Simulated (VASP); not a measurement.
These are vdW-DF2, VASP's PBE PAW potentials (set 64) (plane waves; VASP) values and carry that method's errors.

VASP ran on this input.

**POSCAR**
```
FeO
1
    4.5503842618     2.4550626109     2.4550626109
    2.4550626109     4.5503842618     2.4550626109
    2.4550626109     2.4550626109     4.5503842618
Fe O
2 2
Direct
  0.0000000000   0.0000000000   0.0000000000
  0.5000000000   0.5000000000   0.5000000000
  0.2500000000   0.2500000000   0.2500000000
  0.7500000000   0.7500000000   0.7500000000
```

**KPOINTS**
```
Automatic mesh
0
gamma
11 11 11
0 0 0
```

INCAR:
```
SYSTEM=FeO
PREC=Accurate; ENCUT=520; LREAL=F
LASPH=T
EDIFF=1E-6; NELM=100; ALGO=Normal
LMAXMIX=4
ISMEAR=1; SIGMA=0.1
GGA=ML; LUSE_VDW=T; AGGAC=0.0
ZAB_VDW=-1.8867
MAGMOM=3.4 -3.4 0.0 0.0
ISPIN=2
IBRION=2; NSW=60; ISIF=3
EDIFFG=-0.02
LWAVE=F; LCHARG=F; LORBIT=10
```

POTCAR, in this order: Fe O (PBE.64 set). Program: vasp_std.

The run wrote:

**OSZICAR**
```
       N       E                     dE             d eps       ncg     rms          rms(c)
DAV:   1     0.269307488238E+03    0.26931E+03   -0.14016E+04 10568   0.187E+03
DAV:   2     0.181047775062E+02   -0.25120E+03   -0.24254E+03 10620   0.403E+02
DAV:   3    -0.245261318741E+02   -0.42631E+02   -0.40589E+02 15380   0.171E+02
DAV:   4    -0.268053605439E+02   -0.22792E+01   -0.21902E+01 13994   0.376E+01
DAV:   5    -0.268634037219E+02   -0.58043E-01   -0.57789E-01 14934   0.576E+00    0.229E+01
DAV:   6    -0.224630402860E+02    0.44004E+01   -0.81512E+01 16446   0.111E+02    0.267E+01
DAV:   7    -0.204335806900E+02    0.20295E+01   -0.21873E+01 18860   0.905E+01    0.111E+01
DAV:   8    -0.205137517002E+02   -0.80171E-01   -0.17596E+00 12178   0.143E+01    0.669E+00
DAV:   9    -0.205550441908E+02   -0.41292E-01   -0.12832E+00 17032   0.209E+01    0.336E+00
DAV:  10    -0.204588017151E+02    0.96242E-01   -0.43927E-01 16756   0.157E+01    0.586E-01
DAV:  11    -0.204607838204E+02   -0.19821E-02   -0.78637E-02 15888   0.277E+00    0.117E-01
DAV:  12    -0.204610766475E+02   -0.29283E-03   -0.18699E-03 11284   0.444E-01    0.925E-02
DAV:  13    -0.204612214516E+02   -0.14480E-03   -0.85594E-04 13514   0.440E-01    0.736E-02
DAV:  14    -0.204611791198E+02    0.42332E-04   -0.79330E-05 15792   0.182E-01    0.251E-02
DAV:  15    -0.204611834469E+02   -0.43271E-05   -0.42136E-05 13136   0.746E-02    0.138E-02
DAV:  16    -0.204611860338E+02   -0.25869E-05   -0.16166E-05 15346   0.800E-02    0.784E-03
DAV:  17    -0.204611866463E+02   -0.61250E-06   -0.54336E-06  9474   0.507E-02
   1 F= -.20461187E+02 E0= -.20461273E+02  d E =-.204612E+02  mag=    -0.0000
       N       E                     dE             d eps       ncg     rms          rms(c)
DAV:   1    -0.204626363746E+02   -0.14503E-02   -0.57520E-02 10532   0.257E+00    0.275E-01
DAV:   2    -0.204617173477E+02    0.91903E-03   -0.21551E-03 12590   0.568E-01    0.149E-01
DAV:   3    -0.204616592085E+02    0.58139E-04   -0.77442E-04 14556   0.277E-01    0.751E-02
DAV:   4    -0.204616573565E+02    0.18521E-05   -0.13504E-04 16464   0.120E-01    0.407E-02
DAV:   5    -0.204616496155E+02    0.77409E-05   -0.42234E-05 15324   0.109E-01    0.262E-02
DAV:   6    -0.204616516166E+02   -0.20010E-05   -0.58518E-06 10796   0.456E-02    0.152E-02
DAV:   7    -0.204616513699E+02    0.24668E-06   -0.36492E-06  7944   0.348E-02
   2 F= -.20461651E+02 E0= -.20461800E+02  d E =-.464724E-03  mag=     0.0000
```

### OUTCAR
```
------------------------ aborting loop because EDIFF is reached ----------------------------------------
  FORCE on cell =-STRESS in cart. coord.  units (eV):
  Direction    XX          YY          ZZ          XY          YZ          ZX
  --------------------------------------------------------------------------------------
  Total       -0.0042991     -0.0042991     -0.0042991     -0.0615933     -0.0615933     -0.0615933
  in kB       -0.1655394     -0.1655394     -0.1655394     -2.3716761     -2.3716761     -2.3716761
  external PRESSURE =      -0.1655394 kB  Pullay stress =       0.0000000 kB
  volume of cell :       41.61
      direct lattice vectors                 reciprocal lattice vectors
     4.548335083  2.449739954  2.449739954     0.352954362 -0.123554892 -0.123554892
     2.449739954  4.548335083  2.449739954    -0.123554892  0.352954362 -0.123554892
     2.449739954  2.449739954  4.548335083    -0.123554892 -0.123554892  0.352954362
 POSITION                                       TOTAL-FORCE (eV/Angst)
 -----------------------------------------------------------------------------------
      6.99808      4.89948      6.99808        -0.000000     -0.000000     -0.000000
      4.72391      4.72391      4.72391         0.000000      0.000000      0.000000
      2.36195      2.36195      2.36195         0.000000     -0.000000     -0.000000
      7.08586      7.08586      7.08586         0.000000      0.000000     -0.000000
 -----------------------------------------------------------------------------------
    total drift:                                0.000000     -0.000000     -0.000000
  FREE ENERGIE OF THE ION-ELECTRON SYSTEM (eV)
  ---------------------------------------------------
  free  energy   TOTEN  =       -20.4616513699 eV

  energy  without entropy=      -20.4620973063  energy(sigma->0) =      -20.46180002

 total charge

# of ion       s       p       d       tot
------------------------------------------
    1        0.271   0.315   6.144   6.731
    2        0.271   0.315   6.144   6.731
    3        1.561   3.432   0.000   4.992
    4        1.561   3.432   0.000   4.992
--------------------------------------------------
tot          3.664   7.494  12.288  23.446

 magnetization (x)

# of ion       s       p       d       tot
------------------------------------------
    1        0.003  -0.002   3.398   3.399
    2       -0.003   0.002  -3.398  -3.399
    3        0.000   0.000   0.000   0.000
    4        0.000   0.000   0.000   0.000
--------------------------------------------------
tot          0.000   0.000   0.000   0.000

 reached required accuracy - stopping structural energy minimisation
```
(Selected blocks of OUTCAR.)

**CONTCAR**
```
FeO
   1.00000000000000
     4.5483350833632210    2.4497399540754117    2.4497399540754117
     2.4497399540754117    4.5483350833632210    2.4497399540754117
     2.4497399540754117    2.4497399540754117    4.5483350833632210
  Fe              O
     2     2
Direct
     1.0000000000000000    0.0000000000000000    1.0000000000000000
     0.5000000000000000    0.5000000000000000    0.5000000000000000
     0.2500000000000000    0.2500000000000000    0.2500000000000000
     0.7500000000000000    0.7500000000000000    0.7500000000000000
```

**OUTCAR**
```
 val. band max:        5.3800546348   @ k =   0.2727   0.1818   0.0909

 cond. band min:       5.3877544073   @ k =   0.2727   0.2727   0.2727


 Fermi energy:         5.3860984800

 spin component 1

 k-point     1 :       0.0000    0.0000    0.0000
  band No.  band energies     occupation
      1     -14.3680      1.00000
      2     -13.5378      1.00000
      3      -2.4483      1.00000
      4       0.4160      1.00000
      5       0.4160      1.00000
      6       1.7561      1.00000
      7       2.4040      1.00000
      8       2.5391      1.00000
      9       2.5391      1.00000
     10       2.5421      1.00000
     11       2.5421      1.00000
     12       3.5722      1.00000
     13       3.5722      1.00000
     14       5.1198      1.00054
     15       5.4123      0.28614
     16       5.4124      0.28552
     17       6.4264     -0.00000
     18       7.1506     -0.00000

 k-point     2 :       0.0909    0.0000    0.0000
  band No.  band energies     occupation
      1     -14.2941      1.00000
      2     -13.5154      1.00000
      3      -2.3034      1.00000
      4       0.3261      1.00000
      5       0.4397      1.00000
      6       1.4623      1.00000
      7       1.8484      1.00000
      8       2.1491      1.00000
      9       2.4411      1.00000
     10       2.7116      1.00000
     11       2.8241      1.00000
     12       3.6480      1.00000
     13       3.8011      1.00000
     14       5.1648      1.00379
     15       5.3996      0.38650
     16       5.4729     -0.00547
     17       6.8332     -0.00000
     18       7.0775     -0.00000

 k-point     3 :       0.1818   -0.0000   -0.0000
  band No.  band energies     occupation
      1     -14.0903      1.00000
      2     -13.4513      1.00000
      3      -1.9098      1.00000
      4       0.0628      1.00000
      5       0.4913      1.00000
      6       0.5377      1.00000
      7       1.2415      1.00000
...
```

The compound is FeO in the rock salt, AFM-II order structure. This run relaxes it. Symmetry was kept, so distortions that lower it aren't found. The start is the result of an earlier pass.
